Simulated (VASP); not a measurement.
VASP runs on SrSnO3 (space group Pm-3m) share one base input (LDA (Ceperley-Alder, Perdew-Zunger), plane waves, VASP's LDA PAW potentials (set 64)) and change the settings named in each case.

File KPOINTS:
```
Regular mesh
0
gamma
8 8 8
0 0 0
```

File POSCAR:
```
SrSnO3
4.114860
  1.0000000000   0.0000000000   0.0000000000
  0.0000000000   1.0000000000   0.0000000000
  0.0000000000   0.0000000000   1.0000000000
Sr Sn O
1 1 3
Cart
  0.5000000000   0.5000000000   0.5000000000
  0.0000000000   0.0000000000   0.0000000000
  0.5000000000   0.0000000000   0.0000000000
  0.0000000000   0.5000000000   0.0000000000
  0.0000000000   0.0000000000   0.5000000000
```

INCAR:
```
SYSTEM = SrSnO3
PREC = Accurate
ENCUT = 400
EDIFF = 1E-6
NELM = 100
ALGO = Normal
LREAL = .FALSE.
LASPH = .TRUE.
ISMEAR = -1
SIGMA = 0.02
LMAXMIX = 4
LWAVE = .FALSE.
LCHARG = .FALSE.
ISIF = 2
```

POTCAR, in this order: Sr_sv Sn_d O (LDA.64 set). Program: vasp_std.

```
change                                                                                                                                                  E(σ→0) (eV/atom)  pressure (GPa)
------------------------------------------------------------------------------------------------------------------------------------------------------  ----------------  --------------
base run                                                                                                                                                         -7.0011          -13.80
GGA = PS, POTCAR Sr_sv Sn_d O (PBE.64 set)                                                                                                                       -6.6033             [?]
GGA_COMPAT = .FALSE., LNONCOLLINEAR = .TRUE., LSORBIT = .TRUE., MAGMOM = 0.0 0.0 0.0 0.0 0.0 0.0 0.0 0.0 0.0 0.0 0.0 0.0 0.0 0.0 0.0, program vasp_ncl           -7.0281             [?]
KPOINTS 4×4×4 Γ-centred mesh                                                                                                                                     -7.0001          -13.90
```

Problem. Complete the blanks.

Solution. 
- GGA = PS, POTCAR Sr_sv Sn_d O (PBE.64 set), pressure (GPa): -9.75
- GGA_COMPAT = .FALSE., LNONCOLLINEAR = .TRUE., LSORBIT = .TRUE., MAGMOM = 0.0 0.0 0.0 0.0 0.0 0.0 0.0 0.0 0.0 0.0 0.0 0.0 0.0 0.0 0.0, program vasp_ncl, pressure (GPa): -13.83

Energies of different potentials or functionals have different zeros.  Unless said otherwise, spin-orbit coupling is left out, though it shifts the bands of the heavy elements here. At 400 eV the pressure can carry a Pulay error.

Left out are runs that ran out of time, are held back, or changed the cell or the kind of run, fixed moments of cells without a moment, rows past the twelfth, gaps on odd meshes, pressures of charged cells and columns that move by less than the noise.

The structure comes from a computed database's SrSnO3 entry (Pm-3m); how it stands against other phases isn't given here. The cell was not relaxed at this level.
